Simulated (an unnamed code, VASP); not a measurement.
**Ge: VASP beside the unnamed code**

Wanted: the spread between two codes on one cell, functional and k mesh. The cell is taken from a series of runs on this material, whose earlier steps may have relaxed, scaled, displaced or heated it; both programs get it as it stands.

Calculated with the unnamed code; plane waves, with VASP 6.6.1 beside it; PBEsol.

### Step 1. The structure

The structure is cubic, space group Fd-3m (No. 227). Conventional cell: a = 5.676 Å, b = 5.676 Å, c = 5.676 Å, α = 90.00°, β = 90.00°, γ = 90.00°. Nearest to Ge lie 4 Ge at 2.46 Å.

### Step 2. The unnamed code: zone-centre phonons, PBEsol

The unnamed code runs on its PAW soft_1 files.

Second derivatives magnify differences that forces hide, and they need a tight electronic threshold.

The input, input.yaml:

```yaml
crystal:
  lattice:
    - [5.6761745443, 0.0, 0.0]
    - [0.0, 5.6761745443, 0.0]
    - [0.0, 0.0, 5.6761745443]
  atoms:
    - { symbol: Ge, position: [0.0, 0.0, 0.0] }
    - { symbol: Ge, position: [0.5, 0.5, 0.0] }
    - { symbol: Ge, position: [0.5, 0.0, 0.5] }
    - { symbol: Ge, position: [0.0, 0.5, 0.5] }
    - { symbol: Ge, position: [0.25, 0.25, 0.25] }
    - { symbol: Ge, position: [0.75, 0.75, 0.25] }
    - { symbol: Ge, position: [0.75, 0.25, 0.75] }
    - { symbol: Ge, position: [0.25, 0.75, 0.75] }
kpoints:
  mp_grid: { grid: [6, 6, 6] }
hamiltonian:
  xc: pbesol
  pseudopotentials: { kind: paw, paw: { folder: soft_1 }, xc_functional: pbe }
scf:
  occupations: { method: gaussian, width: 0.02 }
output:
  eigenvalues: true
phonons:
  method: dfpt
```

Started as:

```console
$ dft run input.yaml --threads 8 --pin off --max-ram 16384MiB --backend cpu --events-out ev --progress --plain --runs-dir out
```

Numbers of over 12 decimals in the logs are rounded to 6 here.

The program printed:

```text
zone centre: on kpoints.mp_grid the ground state, and the responses unless they are solved on pairs of k-points, stand on 40 of the mesh's 216 k-points, reduced under 8 symmetry operations, with k and −k counted as one. Each operation leaves every solved displacement unchanged or reverses it
Engine: dft, aarch64-unknown-linux-gnu
Pseudopotentials: kind: paw
Pseudopotential: Ge, paw, valence charge 14, recommended cutoff 420 eV (normal), soft_1/Ge.paw
Functional definition: PBEsol
  exchange = pbesol_x
  correlation = pbesol_c
Crystal: 8 atoms, lattice volume = 182.880 Å³
Basis set: ecut = 420 eV, 3575 PW (Γ), exchange–correlation on 80×80×80 points (8 copies of the dense FFT grid, shifted against one another)
Bands: 68, of which v1, the nominal top of the filled ones, is band 56 counted from 1 (55 counted from 0)
Symmetry: 192 space group operations
k-points: 40 of 216 (irreducible under 8 space group operations, time reversal used)
Non-local potential: Ge, projectors of the file, l = 0: 2, l = 1: 2, l = 2: 3, l = 3: 1
PAW form: soft (Blöchl's): semilocal exchange-correlation on the pseudo side does not see the compensation charge
PAW frozen core: Ge, regenerated for the run's functional, and the local potential with it (the file was generated under x = pbe(κ = 0.804, μ = 0.219515), c = pbe(β = 0.066725))
PAW one-centre angular grid: Ge, 590 points (default); XC on 64 Gauss nodes
Initial density: superposition of atomic densities (chi_scale 0.1, normalization cell)
Initial wavefunctions: pseudopotential atomic-orbital guess
Functional: x = pbesol(κ = 0.804, μ = 0.123457), c = pbesol(β = 0.046)
SCF iter   1: F=—  HF=-34028.304887 eV  |F-HF|=—  |Δ(HF+E_count)|=         —  Δρ=3.49e-2  dr2=1.77e0  ethr=3.10e-3  ⟨swp⟩=6.1  Hψ=9117  notcnv=0  defer=6
preconditioner: auto → Resta (q_TF=auto, 2.514 Å⁻¹)  ε∞=2.7  [insulator: Δε(μ)=0.177 eV  Ē_g=22.413 eV  σ=0.020 eV  W_gap=0.67  n_scr=56 (ndim 8)  ℏωp=29.1 eV  f_vac=0.000  D(μ)=0.71/eV (n_scr^D=0)  ε∞_Penn≈2.7]
SCF iter   2: F=—  HF=-34028.128312 eV  |F-HF|=—  |Δ(HF+E_count)|=   1.77e-1  Δρ=2.04e-2  dr2=6.43e-1  ethr=1.58e-3  ⟨swp⟩=1.9  Hψ=3294  notcnv=0  defer=141
SCF iter   3: F=—  HF=-34028.021727 eV  |F-HF|=—  |Δ(HF+E_count)|=   1.07e-1  Δρ=1.63e-3  dr2=3.78e-3  ethr=5.74e-4  ⟨swp⟩=2.2  Hψ=3358  notcnv=0  defer=247
SCF iter   4: F=—  HF=-34028.022132 eV  |F-HF|=—  |Δ(HF+E_count)|=   4.04e-4  Δρ=1.02e-3  dr2=1.62e-3  ethr=3.38e-6  ⟨swp⟩=2.0  Hψ=4928  notcnv=0  defer=247
SCF iter   5: F=—  HF=-34028.023528 eV  |F-HF|=—  |Δ(HF+E_count)|=   1.40e-3  Δρ=2.35e-4  dr2=1.49e-4  ethr=1.44e-6  ⟨swp⟩=2.0  Hψ=4937  notcnv=0  defer=247
SCF iter   6: F=—  HF=-34028.023715 eV  |F-HF|=—  |Δ(HF+E_count)|=   1.87e-4  Δρ=5.02e-5  dr2=7.50e-6  ethr=1.33e-7  ⟨swp⟩=2.0  Hψ=3114  notcnv=0  defer=247
SCF iter   7: F=—  HF=-34028.023703 eV  |F-HF|=—  |Δ(HF+E_count)|=   1.15e-5  Δρ=5.85e-6  dr2=8.74e-8  ethr=6.70e-9  ⟨swp⟩=2.0  Hψ=3136  notcnv=0  defer=247
SCF iter   8: F=—  HF=-34028.023703 eV  |F-HF|=—  |Δ(HF+E_count)|=   1.94e-7  Δρ=3.79e-7  dr2=2.22e-10  ethr=7.81e-11  ⟨swp⟩=3.0  Hψ=4714  notcnv=0  defer=247
SCF iter   9: F=-34028.023703 eV  HF=-34028.023703 eV  |F-HF|=1.46e-11  |Δ(HF+E_count)|=  5.17e-10  Δρ=3.53e-8  dr2=1.49e-12  ethr=1.00e-12  ⟨swp⟩=12.6  Hψ=13066  notcnv=0
SCF 1 converged in 9 iterations: F = -34028.023703 eV  dr2 = 1.49e-12
  greatest PAW one-centre occupation: 0.998 electrons in one spin orbital (limit 2), on the Ge atom at site 7 (counted from 0), in its partial waves of l = 2
DFPT response loops at Γ: preconditioner auto → Kerker (q_TF=auto, 2.514 Å⁻¹) (partly filled bands, converged f_vac=0.065); β = 1.00, the filter's whole step (`scf.mixing.beta` (0.50) is not read by the response loops under this deck's `scf.mixing.preconditioner`; to damp them name `kerker` or `kerker_dos`, under which they read `scf.mixing.beta`, and type it under 1.00, their step now; both keys bind the ground state too); Broyden in place of MSR1
SCF converged after 9 iterations
Free energy (F): -34028.023703 eV
Harris-Foulkes:  -34028.023703 eV  (|F-HF|=1.46e-11)
Internal energy: -34028.023561 eV  (E = F + TS)
E sigma→0 (E₀):  -34028.023632 eV
Entropy (-TS):   -0.000143 eV (-0.018 meV/atom)
Fermi energy:    8.287819 eV
--- Per-component energies (eV) ---
  E_band       = -1227.178865
  E_kinetic    = 742.394423
  E_local      = -18072.277077  (includes V_loc(G=0)·N_el)
  E_nonlocal   = 1754.855223
  E_hartree    = 8600.868634
  E_xc         = -568.553178
  E_vxc        = -521.022328  (∫ρ·V_xc dr)
  E_paw        = -15778.873062  (= ΣΔE_a)
  E_vpaw       = -2332.866588  (= ΣTr[D̂ρ^β])
  E_aug_tail   = 0.000203  (compensation charges beyond the density's cutoff)
  E_ewald      = -10713.782230
  E_core_change = 7.343502  (= ΣΔE_core)
  E_smearing   = -0.000143  (= −TS)
  E_closure    = 0.000000  (closes the sum)
  Σ components = -34028.023703   (vs F -34028.023703, Δ=0.00e0)
--- Band table (eV; the first three rows and the last of 40) ---
  k-point 0: bands = [... 52 lower, 5.2289, 8.1779, 8.2817, 8.2817, 8.2817, 8.9559, 8.9559, 8.9559, ... 8 higher]
  k-point 1: bands = [... 52 lower, 5.3465, 6.6398, 7.8158, 7.8158, 8.7716, 9.4314, 9.5295, 9.5295, ... 8 higher]
  k-point 2: bands = [... 52 lower, 5.6948, 5.6948, 7.0010, 7.0010, 8.8709, 9.8014, 10.1645, 10.9044, ... 8 higher]
  k-point 39: bands = [... 52 lower, 6.8887, 6.8887, 6.8887, 6.8887, 8.3699, 8.3699, 8.3699, 8.3699, ... 8 higher]
--- Phonons (Γ-DFPT): 1 representative perturbation + reference, on 40 of 216 k-points (Σ response iterations 3) ---
  k mesh reduced under 8 symmetry operations, with k and −k counted as one. Each operation leaves every solved displacement unchanged or reverses it
  ASR residual: 2.044e-5 → 0.000e0 eV/Å²; symmetrization residual: 4.103e-12 eV/Å²
  ASR residual per site (eV/Å²): 2.04e-5 2.04e-5 2.04e-5 2.04e-5 2.04e-5 2.04e-5 2.04e-5 2.04e-5
  Γ frequencies (cm⁻¹): 0.00 0.00 0.00 71.63 71.63 71.63 71.63 71.63 71.63 230.02 230.02 230.02 230.02 230.02 230.02 255.19 255.19 255.19 261.01 261.01 261.01 261.01 261.01 261.01
  non-analytic LO–TO correction: not included (Born effective charges unavailable; polar crystals: no LO–TO splitting at Γ)
```

The job ended after 33 s (8 threads of Arm Neoverse N1, shared host; peak memory 2.1 GiB).

(Continued in part 2 of 2.)

[Lines on the potential files, build, host, timing and source positions are cut from VASP's logs without a mark.]

[Logs are printed without paths, hosts, clocks, repeated set-up lines and the standing remarks that a program may print on its own settings, such as how far it seeks lower states.]

[Hosts, paths, dates, database ids (printed as entryN), source tags and the programs' standing remarks are cut or masked in the printed files.]

[VASP runs that did not converge can be left out without a line of their own.]
